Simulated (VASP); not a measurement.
# MnF2 with LDA + U: from relaxation to properties, part 6 of 14

Aim: relax MnF2 with LDA + U, compute its properties on that cell and hold them against experiment. The start is a cell from a database of measured crystal structures.

VASP 6.6.1, plane waves and PAW; the level of theory is named at each step.

So far, gap on the k-mesh (eV): step 2 (magnetic order: ferromagnetic) 2.42; step 3 (magnetic order: antiferromagnetic within the cell) 3.45; step 6 (magnetic order: antiferromagnetic, q = (1/2, 1/2, 0)) 3.13.

## Step 8: Relaxing cell and atoms (LDA + U)

This step: LDA, DFT+U (Mn d 5 eV), spin-polarised from an antiferromagnetic start; plane waves and PAW (Mn_pv, F) (VASP 6.6.1).

System of this step: MnF2. Symmetry: P4_2/mnm, No. 136, tetragonal system. Conventional cell: a = 4.874 Å, b = 4.874 Å, c = 3.311 Å, α = 90.00°, β = 90.00°, γ = 90.00°. Mn has 6 F at 2.10 to 2.13 Å nearest. Nearest to F lie 3 Mn at 2.10 to 2.13 Å. Farther neighbours and most contacts between anions are not listed.

The start need not lie at this functional's minimum. ISIF = 3 frees volume, shape and positions, and EDIFFG sets the threshold on forces and stress at which the search stops.

The input, INCAR:

```
SYSTEM = MnF2
PREC = Accurate
ENCUT = 520
EDIFF = 1E-06
NELM = 100
ISMEAR = 0
SIGMA = 0.05
LREAL = .FALSE.
ALGO = Normal
GGA = CA
NBANDS = 36
ISPIN = 2
MAGMOM = 4.66 -4.66 -0.02 0.02 -0.02 0.02
LDAU = .TRUE.
LDAUTYPE = 2
LDAUL = 2 -1
LDAUU = 5 0
LDAUJ = 0 0
LDAUPRINT = 1
LASPH = .TRUE.
LMAXMIX = 4
LORBIT = 11
LWAVE = .FALSE.
LCHARG = .FALSE.
KPAR = 8
IBRION = 2
NSW = 60
ISIF = 3
EDIFFG = -0.01
```

The input, POSCAR:

```
MnF2
1.0
    4.8738000000      0.0000000000      0.0000000000
    0.0000000000      4.8738000000      0.0000000000
    0.0000000000      0.0000000000      3.3107000000
Mn F
2 4
Direct
    0.0000000000      0.0000000000      0.0000000000
    0.5000000000      0.5000000000      0.5000000000
    0.3053000000      0.3053000000      0.0000000000
    0.1947000000      0.8053000000      0.5000000000
    0.6947000000      0.6947000000      0.0000000000
    0.8053000000      0.1947000000      0.5000000000
```

The input, KPOINTS:

```
Automatic mesh
0
Gamma
5 5 7
0 0 0
```

The projector-augmented-wave data sets are Mn_pv and F (LDA family, release 64).

The run is started by

```sh
> mpirun -np 8 vasp_std
```

Output:

```text
[... set-up lines as in an earlier step ...]
 entering main loop
       N       E                     dE             d eps       ncg     rms          rms(c)
DAV:   1     0.705489933959E+03    0.70549E+03   -0.30629E+04  3504   0.170E+03
DAV:   2     0.304804650614E+02   -0.67501E+03   -0.64108E+03  3680   0.499E+02
DAV:   3    -0.381816035470E+02   -0.68662E+02   -0.67919E+02  3776   0.172E+02
DAV:   4    -0.396444475351E+02   -0.14628E+01   -0.14591E+01  3832   0.268E+01
DAV:   5    -0.396625798498E+02   -0.18132E-01   -0.18129E-01  3692   0.323E+00    0.207E+01
DAV:   6    -0.385780128899E+02    0.10846E+01   -0.20181E+01  3916   0.350E+01    0.161E+01
DAV:   7    -0.394352504706E+02   -0.85724E+00   -0.18868E+00  3796   0.149E+01    0.100E+01
DAV:   8    -0.383610206095E+02    0.10742E+01   -0.76673E-01  4212   0.968E+00    0.630E+00
DAV:   9    -0.397601487040E+02   -0.13991E+01   -0.17397E-01  3844   0.634E+00    0.101E+00
DAV:  10    -0.397569651110E+02    0.31836E-02   -0.53842E-02  3756   0.173E+00    0.343E-01
DAV:  11    -0.397590088194E+02   -0.20437E-02   -0.27470E-03  3784   0.380E-01    0.207E-01
DAV:  12    -0.397586742537E+02    0.33457E-03   -0.17913E-03  3752   0.284E-01    0.116E-01
DAV:  13    -0.397586983371E+02   -0.24083E-04   -0.73973E-05  3672   0.910E-02    0.625E-02
DAV:  14    -0.397586788649E+02    0.19472E-04   -0.45135E-05  3728   0.520E-02    0.597E-02
DAV:  15    -0.397586795793E+02   -0.71442E-06   -0.14936E-05  3776   0.341E-02    0.151E-02
DAV:  16    -0.397586801083E+02   -0.52901E-06   -0.24968E-06  2896   0.136E-02
   1 F= -.39758680E+02 E0= -.39758680E+02  d E =-.397587E+02  mag=    -0.0000
 curvature:   0.00 expect dE= 0.000E+00 dE for cont linesearch  0.000E+00
 trial: gam= 0.00000 g(F)=  0.195E-04 g(S)=  0.120E+00 ort = 0.000E+00 (trialstep = 0.100E+01)
 search vector abs. value=  0.120E+00
 bond charge predicted
       N       E                     dE             d eps       ncg     rms          rms(c)
DAV:   1    -0.417537075513E+02   -0.19950E+01   -0.38935E+01  3516   0.565E+01    0.118E+01
DAV:   2    -0.398787512033E+02    0.18750E+01   -0.61191E+00  3476   0.179E+01    0.622E+00
DAV:   3    -0.398407828074E+02    0.37968E-01   -0.45610E-01  3700   0.711E+00    0.266E+00
DAV:   4    -0.398173452631E+02    0.23438E-01   -0.30198E-02  3944   0.134E+00    0.165E+00
DAV:   5    -0.398065268060E+02    0.10818E-01   -0.62544E-03  3740   0.640E-01    0.535E-01
DAV:   6    -0.398071779435E+02   -0.65114E-03   -0.69022E-04  4304   0.204E-01    0.670E-02
DAV:   7    -0.398072097483E+02   -0.31805E-04   -0.41481E-05  3732   0.492E-02    0.306E-02
DAV:   8    -0.398072149872E+02   -0.52390E-05   -0.15835E-05  3972   0.520E-02    0.197E-02
DAV:   9    -0.398072154940E+02   -0.50679E-06   -0.30317E-06  3356   0.181E-02
   2 F= -.39807215E+02 E0= -.39807215E+02  d E =-.485354E-01  mag=     0.0000
[...]
3 F= -.39809618E+02 E0= -.39809618E+02  d E =-.509375E-01  mag=     0.0000
[...]
4 F= -.39809594E+02 E0= -.39809594E+02  d E =-.509136E-01  mag=     0.0000
[...]
5 F= -.39810292E+02 E0= -.39810292E+02  d E =-.698627E-03  mag=     0.0000
[...]
6 F= -.39810479E+02 E0= -.39810479E+02  d E =-.885421E-03  mag=     0.0000
[...]
7 F= -.39810517E+02 E0= -.39810517E+02  d E =-.374990E-04  mag=     0.0000
 trial-energy change:   -0.000037  1 .order   -0.000040   -0.000117    0.000036
 step:   0.8641(harm=  0.8641)  dis= 0.00017  next Energy=   -39.810524 (dE=-0.446E-04)
 bond charge predicted
       N       E                     dE             d eps       ncg     rms          rms(c)
DAV:   1    -0.398106253470E+02   -0.10903E-03   -0.23279E-03  3524   0.438E-01    0.878E-02
DAV:   2    -0.398105261484E+02    0.99199E-04   -0.30478E-04  3528   0.129E-01    0.501E-02
DAV:   3    -0.398105233324E+02    0.28159E-05   -0.22833E-05  3732   0.537E-02    0.209E-02
DAV:   4    -0.398105217637E+02    0.15688E-05   -0.19411E-06  2868   0.120E-02    0.135E-02
DAV:   5    -0.398105211175E+02    0.64611E-06   -0.59432E-07  2076   0.657E-03
   8 F= -.39810521E+02 E0= -.39810521E+02  d E =-.419401E-04  mag=    -0.0000
 curvature:  -0.43 expect dE=-0.640E-05 dE for cont linesearch -0.751E-07
 trial: gam= 0.18458 g(F)=  0.123E-05 g(S)=  0.136E-04 ort =-0.423E-05 (trialstep = 0.108E+01)
 search vector abs. value=  0.168E-04
 reached required accuracy - stopping structural energy minimisation
```

It took 66 s on 8 MPI ranks of Intel Xeon 6975P-C (Granite Rapids), shared host; peak memory 2.3 GiB; 8.5 min of CPU time.

OUTCAR, selected parts (step 8):

```text
   NELECT =      54.0000    total number of electrons

atom =   1  type =  1  l = 2

 onsite density matrix

spin component  1

  0.9740  0.0000 -0.0217  0.0000  0.0000
  0.0000  0.9673  0.0000 -0.0189  0.0000
 -0.0217  0.0000  0.9611  0.0000 -0.0000
  0.0000 -0.0189  0.0000  0.9673  0.0000
  0.0000  0.0000 -0.0000  0.0000  0.9485

spin component  2

  0.0502  0.0000 -0.0277  0.0000 -0.0000
  0.0000  0.0409  0.0000 -0.0230  0.0000
 -0.0277  0.0000  0.0351  0.0000  0.0000
  0.0000 -0.0230  0.0000  0.0409  0.0000
 -0.0000  0.0000  0.0000  0.0000  0.0155

 occupancies and eigenvectors

  o =  0.0140  v =  0.0000  0.0000  0.0000  0.0000  0.0000 -0.6067  0.0000 -0.7949  0.0000  0.0000      0.0000  0.0000  0.0000  0.0000  0.0000  0.0000  0.0000  0.0000  0.0000  0.0000
  o =  0.0155  v =  0.0000  0.0000  0.0000  0.0000  0.0000 -0.0000 -0.0000 -0.0000 -0.0000 -1.0000      0.0000  0.0000  0.0000  0.0000  0.0000  0.0000  0.0000  0.0000  0.0000  0.0000
  o =  0.0179  v =  0.0000  0.0000  0.0000  0.0000  0.0000 -0.0000  0.7071 -0.0000  0.7071 -0.0000      0.0000  0.0000  0.0000  0.0000  0.0000  0.0000  0.0000  0.0000  0.0000  0.0000
  o =  0.0640  v =  0.0000  0.0000  0.0000  0.0000  0.0000 -0.0000 -0.7071  0.0000  0.7071  0.0000      0.0000  0.0000  0.0000  0.0000  0.0000  0.0000  0.0000  0.0000  0.0000  0.0000
  o =  0.0713  v =  0.0000  0.0000  0.0000  0.0000  0.0000 -0.7949  0.0000  0.6067 -0.0000  0.0000      0.0000  0.0000  0.0000  0.0000  0.0000  0.0000  0.0000  0.0000  0.0000  0.0000
  o =  0.9449  v = -0.5982  0.0000 -0.8013  0.0000 -0.0000  0.0000  0.0000  0.0000  0.0000  0.0000      0.0000  0.0000  0.0000  0.0000  0.0000  0.0000  0.0000  0.0000  0.0000  0.0000
  o =  0.9484  v = -0.0000 -0.7071 -0.0000 -0.7071  0.0000  0.0000  0.0000  0.0000  0.0000  0.0000      0.0000  0.0000  0.0000  0.0000  0.0000  0.0000  0.0000  0.0000  0.0000  0.0000
  o =  0.9485  v =  0.0000 -0.0000  0.0000 -0.0000 -1.0000  0.0000  0.0000  0.0000  0.0000  0.0000      0.0000  0.0000  0.0000  0.0000  0.0000  0.0000  0.0000  0.0000  0.0000  0.0000
  o =  0.9863  v = -0.0000 -0.7071  0.0000  0.7071  0.0000  0.0000  0.0000  0.0000  0.0000  0.0000      0.0000  0.0000  0.0000  0.0000  0.0000  0.0000  0.0000  0.0000  0.0000  0.0000
  o =  0.9902  v = -0.8013  0.0000  0.5982 -0.0000 -0.0000  0.0000  0.0000  0.0000  0.0000  0.0000      0.0000  0.0000  0.0000  0.0000  0.0000  0.0000  0.0000  0.0000  0.0000  0.0000

atom =   2  type =  1  l = 2

 onsite density matrix

spin component  1

  0.0502  0.0000  0.0277  0.0000 -0.0000
  0.0000  0.0409  0.0000  0.0230  0.0000
  0.0277  0.0000  0.0351  0.0000 -0.0000
  0.0000  0.0230  0.0000  0.0409  0.0000
 -0.0000  0.0000 -0.0000  0.0000  0.0155

spin component  2

  0.9740  0.0000  0.0217  0.0000 -0.0000
  0.0000  0.9673  0.0000  0.0189  0.0000
  0.0217  0.0000  0.9611  0.0000  0.0000
  0.0000  0.0189  0.0000  0.9673  0.0000
 -0.0000  0.0000  0.0000  0.0000  0.9485

 occupancies and eigenvectors

  o =  0.0140  v = -0.6067  0.0000  0.7949  0.0000  0.0000  0.0000  0.0000  0.0000  0.0000  0.0000      0.0000  0.0000  0.0000  0.0000  0.0000  0.0000  0.0000  0.0000  0.0000  0.0000
  o =  0.0155  v = -0.0000 -0.0000  0.0000  0.0000 -1.0000  0.0000  0.0000  0.0000  0.0000  0.0000      0.0000  0.0000  0.0000  0.0000  0.0000  0.0000  0.0000  0.0000  0.0000  0.0000
  o =  0.0179  v =  0.0000  0.7071  0.0000 -0.7071 -0.0000  0.0000  0.0000  0.0000  0.0000  0.0000      0.0000  0.0000  0.0000  0.0000  0.0000  0.0000  0.0000  0.0000  0.0000  0.0000
  o =  0.0640  v =  0.0000  0.7071  0.0000  0.7071 -0.0000  0.0000  0.0000  0.0000  0.0000  0.0000      0.0000  0.0000  0.0000  0.0000  0.0000  0.0000  0.0000  0.0000  0.0000  0.0000
  o =  0.0713  v = -0.7949  0.0000 -0.6067  0.0000  0.0000  0.0000  0.0000  0.0000  0.0000  0.0000      0.0000  0.0000  0.0000  0.0000  0.0000  0.0000  0.0000  0.0000  0.0000  0.0000
  o =  0.9449  v =  0.0000  0.0000  0.0000  0.0000  0.0000 -0.5982  0.0000  0.8013 -0.0000 -0.0000      0.0000  0.0000  0.0000  0.0000  0.0000  0.0000  0.0000  0.0000  0.0000  0.0000
  o =  0.9484  v =  0.0000  0.0000  0.0000  0.0000  0.0000  0.0000  0.7071 -0.0000 -0.7071 -0.0000      0.0000  0.0000  0.0000  0.0000  0.0000  0.0000  0.0000  0.0000  0.0000  0.0000
  o =  0.9485  v =  0.0000  0.0000  0.0000  0.0000  0.0000 -0.0000  0.0000  0.0000 -0.0000  1.0000      0.0000  0.0000  0.0000  0.0000  0.0000  0.0000  0.0000  0.0000  0.0000  0.0000
  o =  0.9863  v =  0.0000  0.0000  0.0000  0.0000  0.0000 -0.0000 -0.7071 -0.0000 -0.7071 -0.0000      0.0000  0.0000  0.0000  0.0000  0.0000  0.0000  0.0000  0.0000  0.0000  0.0000
  o =  0.9902  v =  0.0000  0.0000  0.0000  0.0000  0.0000 -0.8013  0.0000 -0.5982  0.0000 -0.0000      0.0000  0.0000  0.0000  0.0000  0.0000  0.0000  0.0000  0.0000  0.0000  0.0000

 E-fermi :   1.7147

 spin component 1
 k-point     1 :       0.0000    0.0000    0.0000
  band No.  band energies     occupation
    ...
     23      -0.6050      1.00000
     24      -0.4042      1.00000
     25      -0.0940      1.00000
     26       0.9688      1.00000
     27       1.3981      1.00000
     28       4.8997      0.00000
     29       7.0276      0.00000
     30       7.7374      0.00000
     31       7.7957      0.00000
     32       8.6487      0.00000
    ...

 k-point     2 :       0.2000    0.0000    0.0000
  band No.  band energies     occupation
    ...
     23      -0.5686      1.00000
     24      -0.3781      1.00000
     25      -0.0572      1.00000
     26       1.0978      1.00000
     27       1.4137      1.00000
     28       5.3721      0.00000
     29       7.0554      0.00000
     30       7.7276      0.00000
     31       7.7798      0.00000
     32       8.5803      0.00000
    ...

  Total        0.0049231      0.0049231     -0.0404837      0.0000000      0.0000000      0.0000000
  in kB        0.1049675      0.1049675     -0.8631705      0.0000000      0.0000000      0.0000000
  external PRESSURE =      -0.2177452 kB  Pullay stress =       0.0000000 kB

 POSITION                                       TOTAL-FORCE (eV/Angst)
 -----------------------------------------------------------------------------------
      0.00000      0.00000      0.00000         0.000000      0.000000      0.000000
      2.40141      2.40141      1.62881         0.000000      0.000000      0.000000
      1.46232      1.46232      3.25762        -0.001787     -0.001787     -0.000000
      0.93909      3.86373      1.62881         0.001787     -0.001787     -0.000000
      3.34050      3.34050      0.00000         0.001787      0.001787      0.000000
      3.86373      0.93909      1.62881        -0.001787      0.001787      0.000000
 -----------------------------------------------------------------------------------
    total drift:                                0.000000      0.000000      0.000000

  FREE ENERGIE OF THE ION-ELECTRON SYSTEM (eV)
  ---------------------------------------------------
  free  energy   TOTEN  =       -39.8105211175 eV

  energy  without entropy=      -39.8105211175  energy(sigma->0) =      -39.81052112

 reached required accuracy - stopping structural energy minimisation

 magnetization (x)
# of ion       s       p       d       tot
------------------------------------------
    1        0.015   0.014   4.625   4.654
    2       -0.015  -0.014  -4.625  -4.654
    3       -0.002  -0.017   0.000  -0.019
    4        0.002   0.017   0.000   0.019
    5       -0.002  -0.017   0.000  -0.019
    6        0.002   0.017   0.000   0.019
--------------------------------------------------
tot         -0.000   0.000   0.000  -0.000

[... 8 parts as in an earlier step ...]

[... 12 further parts left out ...]
```

CONTCAR:

```
MnF2
   1.00000000000000
     4.8028259764864476   -0.0000000000000000    0.0000000000000000
    -0.0000000000000000    4.8028259764864476    0.0000000000000000
     0.0000000000000000    0.0000000000000000    3.2576199521397964
  Mn              F
     2     4
Direct
     0.0000000000000000    0.0000000000000000    0.0000000000000000
     0.5000000000000000    0.5000000000000000    0.5000000000000000
     0.3044710829742455    0.3044710829742455    1.0000000000000000
     0.1955289170257545    0.8044710829742454    0.5000000000000000
     0.6955289170257546    0.6955289170257546    0.0000000000000000
     0.8044710829742454    0.1955289170257545    0.5000000000000000
```

The magnetic order is the lowest of the few collinear ones that converged above; longer or canted patterns were not tried. The run keeps the 16 symmetry operations of its start, so it cannot find a distortion of lower symmetry.

Relaxation path:

| step | energy less that of the first step (eV) | largest force (eV/Å) | pressure (GPa) | volume (Å³) |
| --- | --- | --- | --- | --- |
| 1 | 0.0000 | 0.0100 | -4.52 | 78.64 |
| 2 | -0.0485 | 0.0841 | 1.06 | 74.51 |
| 3 | -0.0509 | 0.0653 | -0.04 | 75.21 |
| 4 | -0.0509 | 0.0673 | 0.08 | 75.15 |
| 5 | -0.0516 | 0.0339 | 0.11 | 75.09 |
| 6 | -0.0518 | 0.0052 | 0.13 | 75.05 |
| 7 | -0.0518 | 0.0015 | -0.06 | 75.17 |
| 8 | -0.0518 | 0.0025 | -0.02 | 75.14 |

| conventional cell, symmetrised | before | after | change |
| --- | --- | --- | --- |
| a (Å) | 4.874 | 4.803 | -1.5 % |
| b (Å) | 4.874 | 4.803 | -1.5 % |
| c (Å) | 3.311 | 3.258 | -1.6 % |
| volume (Å³/atom) | 13.11 | 12.52 | -4.4 % |

The relaxed structure:

```cif
data_structure
_symmetry_space_group_name_H-M 'P 1'
_symmetry_Int_Tables_number 1
_cell_length_a 4.8028
_cell_length_b 4.8028
_cell_length_c 3.2576
_cell_angle_alpha 90.000
_cell_angle_beta 90.000
_cell_angle_gamma 90.000
_cell_volume 75.14
loop_
_atom_site_label
_atom_site_type_symbol
_atom_site_fract_x
_atom_site_fract_y
_atom_site_fract_z
_atom_site_occupancy
Mn1 Mn 0.00000 0.00000 0.00000 1
Mn2 Mn 0.50000 0.50000 0.50000 1
F3 F 0.30447 0.30447 0.00000 1
F4 F 0.19553 0.80447 0.50000 1
F5 F 0.69553 0.69553 0.00000 1
F6 F 0.80447 0.19553 0.50000 1
```

This step gave:

```
electrons                       : 54
bands                           : 36
irreducible k-points            : 24
symmetry operations             : 16
free energy (TOTEN)             : -39.81 eV
Fermi energy                    : 1.715 eV
pressure                        : -0.02177 GPa
valence top at k                : 0.4, 0, 0
SCF cycles over all ionic steps : 62
gap on the k-mesh               : 3.461 eV
least direct gap on the k-mesh  : 3.502 eV
```

Spin moment in the PAW sphere by atom:

| atom | spin moment in the PAW sphere (μB) |
| --- | --- |
| Mn1 | 4.65 |
| Mn2 | -4.65 |
| F3 | -0.02 |
| F4 | 0.02 |
| F5 | -0.02 |
| F6 | 0.02 |

It ends with a largest force of 0.003 eV/Å and a pressure of -0.02 GPa.

(Part 6 of 14 ends here.)

[Lines on the potential files, build, host, timing and source positions are cut from VASP's logs without a mark.]

[Logs are printed without paths, hosts, clocks, repeated set-up lines and the standing remarks that a program may print on its own settings, such as how far it seeks lower states.]

[Hosts, paths, dates, database ids (printed as entryN), source tags and the programs' standing remarks are cut or masked in the printed files.]

[A measured line is paired with the nearest computed mode of its activity, which favours agreement.]

[In band tables of VASP the shares of atoms and orbitals are scaled to a sum of 1 inside the atoms' spheres.]
